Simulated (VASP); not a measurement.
# CaMg3 (Fm-3m) in VASP: a series of runs, part 2 of 3

VASP 6.6.1. Earlier steps stand in the parts before.

## Step 3: Relaxation of cell and atoms, PBEsol, target pressure 20 GPa, at which the enthalpy is minimised

INCAR reads:

```
SYSTEM = CaMg3
  PREC = Accurate
  ENCUT = 600
  EDIFF = 1E-7
  ISMEAR = 0
  SIGMA = 0.05
  LREAL = .False.
  LASPH = .True.
  NELM = 120
  ALGO = Normal
  ISIF = 3
  LWAVE = .False.
  LCHARG = .False.
  GGA = PS
  IBRION = 2
  NSW = 80
  EDIFFG = -0.03
  PSTRESS = 200.0
  GGA_COMPAT = .False.
  NELMIN = 4
```

KPOINTS reads:

```
regular mesh
0
Gamma
  5 5 5
  0 0 0
```

POSCAR reads:

```
CaMg3
1.0
    0.0000000000      3.7750000000      3.7750000000
    3.7750000000      0.0000000000      3.7750000000
    3.7750000000      3.7750000000      0.0000000000
Ca Mg
1 3
Direct
    0.0000000000      0.0000000000      0.0000000000
    0.5000000000      0.5000000000      0.5000000000
    0.2500000000      0.2500000000      0.2500000000
    0.7500000000      0.7500000000      0.7500000000
```

Potentials or basis: VASP PAW PBE potentials, release 64 (Ca_sv, Mg).

Run with:

```
cat potpaw_PBE.64/Ca_sv/POTCAR potpaw_PBE.64/Mg/POTCAR > POTCAR
mpirun -np 1 vasp_std > vasp.out
```

OUTCAR:

```text
SYSTEM = CaMg3
   PREC = Accurate
   ENCUT = 600
   EDIFF = 1E-7
   ISMEAR = 0
   LREAL = .False.
   LASPH = .True.
   NELM = 120
   ISIF = 3
   GGA = PS
   IBRION = 2
   NSW = 80
   EDIFFG = -0.03
   PSTRESS = 200.0
   NELMIN = 4

 ion  position               nearest neighbor table
   1  0.000  0.000  0.000-   4 3.27   4 3.27   4 3.27   3 3.27   3 3.27   3 3.27   4 3.27   3 3.27

   2  0.500  0.500  0.500-   3 3.27   3 3.27   3 3.27   4 3.27   4 3.27   4 3.27   4 3.27   3 3.27

   3  0.250  0.250  0.250-   1 3.27   1 3.27   1 3.27   2 3.27   2 3.27   2 3.27   2 3.27   1 3.27

   4  0.750  0.750  0.750-   2 3.27   2 3.27   2 3.27   1 3.27   1 3.27   1 3.27   2 3.27   1 3.27

  LATTYP: Found a face centered cubic cell.
 ALAT       =     7.5500000000

  Lattice vectors:

 A1 = (   0.0000000000,   3.7750000000,   3.7750000000)
 A2 = (   3.7750000000,   0.0000000000,   3.7750000000)
 A3 = (   3.7750000000,   3.7750000000,   0.0000000000)

Analysis of symmetry for initial positions (statically):
=====================================================================
 Subroutine PRICEL returns:
 Original cell was already a primitive cell.

 Routine SETGRP: Setting up the symmetry group for a
 face centered cubic supercell.

 Subroutine GETGRP returns: Found 48 space group operations
 (whereof 48 operations were pure point group operations)
 out of a pool of 48 trial point group operations.

The static configuration has the point symmetry O_h .

Analysis of symmetry for dynamics (positions and initial velocities):
=====================================================================
 Subroutine PRICEL returns:
 Original cell was already a primitive cell.

 Routine SETGRP: Setting up the symmetry group for a
 face centered cubic supercell.

 Subroutine GETGRP returns: Found 48 space group operations
[... 77 lines left out ...]
   dimension x,y,z NGX =    48 NGY =   48 NGZ =   48
   dimension x,y,z NGXF=    96 NGYF=   96 NGZF=   96
   ions per type =               1   3
   NGX,Y,Z   is equivalent  to a cutoff of  14.95, 14.95, 14.95 a.u.
   NGXF,Y,Z  is equivalent  to a cutoff of  29.89, 29.89, 29.89 a.u.
 SYSTEM =  CaMg3
   PREC   = accura    normal or accurate (medium, high low for compatibility)
   ISTART =      0    job   : 0-new  1-cont  2-samecut
   ICHARG =      2    charge: 1-file 2-atom 10-const
   ISPIN  =      1    spin polarized calculation?
   LNONCOLLINEAR =      F non collinear calculations
   LSORBIT =      F    spin-orbit coupling
   LASPH  =      T    aspherical Exc in radial PAW
   ENCUT  =  600.0 eV  44.10 Ry    6.64 a.u.  10.66 10.66 10.66*2*pi/ulx,y,z
   NELM   =    120;   NELMIN=  4; NELMDL= -5     # of ELM steps
   EDIFF  = 0.1E-06   stopping-criterion for ELM
   LREAL  =      F    real-space projection
   EDIFFG = -.3E-01   stopping-criterion for IOM
   NSW    =     80    number of steps for IOM
   IBRION =      2    ionic relax: 0-MD 1-quasi-New 2-CG
   NFREE  =      1    steps in history (QN), initial steepest desc. (CG)
   ISIF   =      3    stress and relaxation
   ISYM   =      2    0-nonsym 1-usesym 2-fastsym
   POTIM  = 0.5000    time-step for ionic-motion
   TEBEG  =    0.0;   TEEND  =   0.0 temperature during run
   PSTRESS=  200.0 pullay stress
   NELECT =      16.0000    total number of electrons
   NUPDOWN=      -1.0000    fix difference up-down
   EMIN   =  10.00;   EMAX   =-10.00  energy-range for DOS
   EFERMI =   0.00;   METHOD = LEGACY
   ISMEAR =     0;   SIGMA  =   0.05  broadening in eV -4-tet -1-fermi 0-gaus
   EFERMI_NEDOS =   21; number of points for ismear=-14 and -15
   IALGO  =     38    algorithm
   IMIX   =      4    mixing-type and parameters
     AMIX     =   0.40;   BMIX     =  1.00
     AMIX_MAG =   1.60;   BMIX_MAG =  1.00
  volume/ion in A,a.u.               =      26.90       181.52
  Fermi-wavevector in a.u.,A,eV,Ry     =   0.867337  1.639029 10.235302  0.752273
  Thomas-Fermi vector in A             =   1.985856
   LORBIT       =      0    0 simple, 1 ext, 2 COOP (PROOUT), +10 PAW based schemes
   GGA     = PS    functional components
   LHFCALC =     F    Hartree Fock is set to
   AEXX    =    0.0000 exact exchange contribution
   IVDW    =     0    specifies the selected vdW correction
   LEPSILON=     F    determine dielectric tensor
   LRPA    =     F    only Hartree local field effects (RPA)
 conjugate gradient relaxation of ions
 non-spin polarized calculation
 Gauss-broadening in eV      SIGMA  =   0.05
  energy-cutoff  :      600.00
  volume of cell :      107.59
 maximum number of plane-waves:      3647
 NGX is ok and might be reduce to    48
   NGX = 21   NGY = 21   NGZ = 21

--------------------------------------- Ionic step        1  -------------------------------------------

 number of electron      16.0000000 magnetization

 Free energy of the ion-electron system (eV)
  ---------------------------------------------------
  ext. energy  EPLUGINS =         0.00000000
  ---------------------------------------------------
  free energy    TOTEN  =        -7.46520810 eV

  energy without entropy =       -7.45988011  energy(sigma->0) =       -7.46254410

 E-fermi :   2.2672     XC(G=0):  -8.3907

 val. band max:        2.1982665596   @ k =   0.4000   0.0000   0.0000
 cond. band min:       2.2848991397   @ k =   0.4000   0.2000   0.0000
 fundamental gap:      0.0866325801
 Fermi energy:         2.2672253315
[... 464 lines left out ...]
--------------------------------------- Ionic step        5  -------------------------------------------

 number of electron      16.0000000 magnetization

 Free energy of the ion-electron system (eV)
  ---------------------------------------------------
  ext. energy  EPLUGINS =         0.00000000
  ---------------------------------------------------
  free energy    TOTEN  =        -6.15304289 eV

  energy without entropy =       -6.14902635  energy(sigma->0) =       -6.15103462

 E-fermi :   4.1986     XC(G=0):  -9.7387

 val. band max:        4.0041042426   @ k =   0.2000   0.2000   0.0000
 cond. band min:       4.2085051743   @ k =   0.2000   0.0000   0.0000
 fundamental gap:      0.2044009317
 Fermi energy:         4.1986232621
[... 183 lines left out ...]
  energy  without entropy=       -6.1490263503  energy(sigma->0) =       -6.15103462

  enthalpy is  TOTEN    =         2.9550993574 eV   P V=        9.1081422446

 reached required accuracy - stopping structural energy minimisation
```

CONTCAR:

```text
CaMg3
   1.00000000000000
    -0.0000000000000000    3.3166028163536567    3.3166028163536567
     3.3166028163536567    0.0000000000000000    3.3166028163536567
     3.3166028163536567    3.3166028163536567   -0.0000000000000000
  Ca              Mg
     1     3
Direct
     0.0000000000000000    0.0000000000000000    0.0000000000000000
     0.5000000000000000    0.5000000000000000    0.5000000000000000
     0.2500000000000000    0.2500000000000000    0.2500000000000000
     0.7500000000000000    0.7500000000000000    0.7500000000000000

  0.00000000E+00  0.00000000E+00  0.00000000E+00
  0.00000000E+00  0.00000000E+00  0.00000000E+00
  0.00000000E+00  0.00000000E+00  0.00000000E+00
  0.00000000E+00  0.00000000E+00  0.00000000E+00
```

Wall time 1.9 min (1 thread of Intel Xeon Platinum 8375C at 2.90GHz (Ice Lake), shared host); peak memory 0.33 GiB.

Results:

| Property | Result |
| --- | --- |
| Free energy | -6.1530 eV |
| Relaxed volume | 18.24 Å³/atom |
| Relaxed cell | a = 4.690 Å, b = 4.690 Å, c = 4.690 Å, α = 60.00°, β = 60.00°, γ = 60.00° |
| Space group after relaxing (to 0.1 Å) | Fm-3m (No. 225) |
| Energy change on relaxing (the run minimises the enthalpy) | +328.0 meV/atom |
| Ionic steps | 5 |
| Pressure after relaxing | 19.7 GPa |
| Band gap on the k mesh | zero (bands 8 and 9 overlap by 0.71 eV) |

Step by step:
```csv
step,energy change (eV),largest force (eV/Å),pressure (GPa),volume (Å³)
1,0.0000,0.0000,-1.69,107.59
2,3.7327,0.0000,44.36,60.27
3,1.3094,0.0000,19.71,72.99
4,1.3851,0.0000,20.52,72.38
5,1.3122,0.0000,19.74,72.96
```

Final structure:
```yaml
crystal:
  lattice:
    - [0.00000, 3.31660, 3.31660]
    - [3.31660, 0.00000, 3.31660]
    - [3.31660, 3.31660, 0.00000]
  atoms:
    - { symbol: Ca, position: [0.00000, 0.00000, 0.00000] }
    - { symbol: Mg, position: [0.50000, 0.50000, 0.50000] }
    - { symbol: Mg, position: [0.25000, 0.25000, 0.25000] }
    - { symbol: Mg, position: [0.75000, 0.75000, 0.75000] }
```

Caveat: the cell is relaxed towards a set pressure, so the run minimises the enthalpy, not the energy; the volume moved by over 15 % at a fixed basis, so the end points are rough; the PAW data sets were made with another functional, which shifts forces and pressure a little.

## Step 4: Relaxation of cell and atoms, PBEsol, target pressure 40 GPa, at which the enthalpy is minimised

INCAR reads:

```
ALGO = Normal
EDIFF = 1E-7
EDIFFG = -0.03
ENCUT = 600
GGA = PS
GGA_COMPAT = False
IBRION = 2
ISIF = 3
ISMEAR = 0
LASPH = True
LCHARG = False
LREAL = False
LWAVE = False
NELM = 120
NELMIN = 4
NSW = 80
PREC = Accurate
PSTRESS = 400.0
SIGMA = 0.05
```

KPOINTS reads:

```
k-points
0
Gamma
  5 5 5
```

POSCAR is that of step 3.

Run with:

```
cat potpaw_PBE.64/Ca_sv/POTCAR potpaw_PBE.64/Mg/POTCAR > POTCAR
mpirun -np 1 vasp_std > vasp.out
```

Run time: 1.9 min. Hardware: 1 thread of Intel Xeon Platinum 8375C at 2.90GHz (Ice Lake), shared host; peak memory 0.36 GiB.

It converged, with:

- Free energy: -4.1630 eV
- Relaxed volume: 15.48 Å³/atom
- Relaxed cell: a = 4.440 Å, b = 4.440 Å, c = 4.440 Å, α = 60.00°, β = 60.00°, γ = 60.00°
- Space group after relaxing (to 0.1 Å): Fm-3m (No. 225)
- Energy change on relaxing (the run minimises the enthalpy): +825.6 meV/atom
- Ionic steps: 5
- Pressure after relaxing: 40.1 GPa
- Band gap on the k mesh: zero (bands 8 and 9 overlap by 0.45 eV)

The path:
| step | energy change (eV) | largest force (eV/Å) | pressure (GPa) | volume (Å³) |
| --- | --- | --- | --- | --- |
| 1 | 0.0000 | 0.0000 | -1.69 | 107.59 |
| 2 | 27.0635 | 0.0000 | 305.62 | 31.27 |
| 3 | 2.0953 | 0.0000 | 27.92 | 67.65 |
| 4 | 2.8977 | 0.0000 | 36.03 | 63.61 |
| 5 | 3.3023 | 0.0000 | 40.07 | 61.91 |

Final structure:
```yaml
crystal:
  lattice:
    - [0.00000, 3.13982, 3.13982]
    - [3.13982, 0.00000, 3.13982]
    - [3.13982, 3.13982, 0.00000]
  atoms:
    - { symbol: Ca, position: [0.00000, 0.00000, 0.00000] }
    - { symbol: Mg, position: [0.50000, 0.50000, 0.50000] }
    - { symbol: Mg, position: [0.25000, 0.25000, 0.25000] }
    - { symbol: Mg, position: [0.75000, 0.75000, 0.75000] }
```

Levels at points of the mesh, in eV from the Fermi level:
| k point | band 5 | band 6 | band 7 | band 8 | band 9 | band 10 | band 11 | band 12 |
| --- | --- | --- | --- | --- | --- | --- | --- | --- |
| (0.00, 0.00, 0.00) | -7.42 | 0.00 | 0.00 | 0.00 | 1.82 | 1.82 | 3.02 | 3.02 |

Caveat: the cell is relaxed towards a set pressure, so the run minimises the enthalpy, not the energy; the volume moved by over 15 % at a fixed basis, so the end points are rough; the PAW data sets were made with another functional, which shifts forces and pressure a little.

[end of part 2 of 3]

The gap in the log of VASP goes by the Fermi energy; the results here count the filled bands.